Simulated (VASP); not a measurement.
These are PBE GGA, VASP's PBE PAW potentials (set 64) (plane waves; VASP 6.6.1) values and carry that method's errors.

VASP input:

INCAR:
```
SYSTEM = Al2Au
PREC = Accurate
ENCUT = 300
EDIFF = 1E-6
NELM = 100
ALGO = Normal
LREAL = .FALSE.
LASPH = .TRUE.
ISMEAR = 1
SIGMA = 0.2
GGA = PE
LMAXMIX = 6
LWAVE = .FALSE.
LCHARG = .FALSE.
ISIF = 2
```

### POSCAR
```
Al2Au
1
    0.0000000000     3.0023350000     3.0023350000
    3.0023350000     0.0000000000     3.0023350000
    3.0023350000     3.0023350000     0.0000000000
Al Au
2 1
Direct
  0.2511430000   0.2474850000   0.2559180000
  0.7673170000   0.7707120000   0.7244580000
 -0.0184600000  -0.0181970000   0.0196240000
```

**KPOINTS**
```
Automatic mesh
0
Gamma
7 7 7
0 0 0
```

POTCAR, in this order: Al Au (PBE.64 set). Program: vasp_std.

Output of the run:

**OUTCAR**
```
 ion  position               nearest neighbor table
   1  0.251  0.247  0.256-   3 2.53   3 2.55   3 2.65   3 2.68   2 2.88   2 2.96   2 2.98   2 3.03
                             2 3.05   2 3.12
   2  0.767  0.771  0.724-   3 2.45   3 2.51   3 2.73   3 2.74   1 2.88   1 2.96   1 2.98   1 3.03
                             1 3.05   1 3.12
   3  0.982  0.982  0.020-   2 2.45   2 2.51   1 2.53   1 2.55   1 2.65   1 2.68   2 2.73   2 2.74
  LATTYP: Found a face centered cubic cell.
 ALAT       =     6.0046700000
 Subroutine PRICEL returns:
 Original cell was already a primitive cell.
 Subroutine GETGRP returns: Found  1 space group operations
The static configuration has the point symmetry C_1 .
The dynamic configuration has the point symmetry C_1 .
 Subroutine INISYM returns: Found  1 space group operations
 Subroutine IBZKPT returns following result:
 Found    172 irreducible k-points:

 Following reciprocal coordinates:
            Coordinates               Weight
  0.000000  0.000000  0.000000      1.000000
  0.142857  0.000000  0.000000      2.000000
  0.000000  0.142857  0.000000      2.000000
  0.000000  0.000000  0.142857      2.000000
  0.142857  0.142857  0.142857      2.000000
  0.285714  0.000000  0.000000      2.000000
  0.000000  0.285714  0.000000      2.000000
  0.000000  0.000000  0.285714      2.000000
  0.285714  0.285714  0.285714      2.000000
  0.428571  0.000000  0.000000      2.000000
  0.000000  0.428571  0.000000      2.000000
  0.000000  0.000000  0.428571      2.000000
  0.428571  0.428571  0.428571      2.000000
  0.142857  0.142857  0.000000      2.000000
  0.000000  0.142857  0.142857      2.000000
  0.142857  0.000000  0.142857      2.000000
  0.285714  0.142857  0.000000      2.000000
  0.000000  0.285714  0.142857      2.000000
  0.142857  0.000000  0.285714      2.000000
  0.142857  0.142857 -0.142857      2.000000
  0.285714  0.142857  0.285714      2.000000
...
```

File OSZICAR:
```
       N       E                     dE             d eps       ncg     rms          rms(c)
DAV:   1     0.369951861365E+02    0.36995E+02   -0.50819E+03  4444   0.726E+02
DAV:   2    -0.119322614793E+02   -0.48927E+02   -0.45231E+02  4836   0.156E+02
DAV:   3    -0.131151316034E+02   -0.11829E+01   -0.11675E+01  5196   0.236E+01
DAV:   4    -0.131231416617E+02   -0.80101E-02   -0.80074E-02  4728   0.233E+00
DAV:   5    -0.131232463626E+02   -0.10470E-03   -0.10470E-03  5224   0.274E-01    0.911E+00
DAV:   6    -0.119582907799E+02    0.11650E+01   -0.63722E+00  4696   0.282E+01    0.411E+00
DAV:   7    -0.118883291030E+02    0.69962E-01   -0.27917E-01  4372   0.592E+00    0.191E+00
DAV:   8    -0.118604535250E+02    0.27876E-01   -0.25545E-02  4808   0.123E+00    0.412E-01
DAV:   9    -0.118593960203E+02    0.10575E-02   -0.33889E-03  4848   0.689E-01    0.189E-01
DAV:  10    -0.118595202147E+02   -0.12419E-03   -0.30284E-04  4428   0.134E-01    0.362E-02
DAV:  11    -0.118595179106E+02    0.23041E-05   -0.14851E-05  4960   0.293E-02    0.104E-02
DAV:  12    -0.118595205660E+02   -0.26554E-05   -0.42196E-06  4484   0.148E-02    0.458E-03
DAV:  13    -0.118595207322E+02   -0.16621E-06   -0.52120E-07  3068   0.675E-03
   1 F= -.11859521E+02 E0= -.11858858E+02  d E =-.198892E-02
```

OUTCAR:
```
------------------------ aborting loop because EDIFF is reached ----------------------------------------
  FORCE on cell =-STRESS in cart. coord.  units (eV):
  Direction    XX          YY          ZZ          XY          YZ          ZX
  --------------------------------------------------------------------------------------
  Total        1.4878967      1.5008194      1.2102822      0.8447619     -0.2434274     -0.3801286
  in kB       44.0429017     44.4254219     35.8252965     25.0056107     -7.2056397    -11.2521032
  external PRESSURE =      41.4312067 kB  Pullay stress =       0.0000000 kB
  volume of cell :       54.13
      direct lattice vectors                 reciprocal lattice vectors
     0.000000000  3.002335000  3.002335000    -0.166537045  0.166537045  0.166537045
     3.002335000  0.000000000  3.002335000     0.166537045 -0.166537045  0.166537045
     3.002335000  3.002335000  0.000000000     0.166537045  0.166537045 -0.166537045
 POSITION                                       TOTAL-FORCE (eV/Angst)
 -----------------------------------------------------------------------------------
      1.51138      1.52237      1.49705        -0.043364     -0.147958     -0.244556
      4.48900      4.47881      4.61768         0.233434      0.280588     -1.162804
      3.00662      3.00583      5.89461        -0.190069     -0.132630      1.407360
 -----------------------------------------------------------------------------------
    total drift:                               -0.000059     -0.000049      0.000432
  FREE ENERGIE OF THE ION-ELECTRON SYSTEM (eV)
  ---------------------------------------------------
  free  energy   TOTEN  =       -11.8595207322 eV

  energy  without entropy=      -11.8575318136  energy(sigma->0) =      -11.85885776
```
(Selected blocks of OUTCAR.)

At this cut-off the stress carries a Pulay error, which pulls relaxed volumes low.

The structure comes from a computed database's Al2Au entry; how it stands against other phases isn't given here. The cell was not relaxed at this level, atoms are displaced from their ideal sites. The electron count is odd and the run is not spin-polarised, which forces a metal.
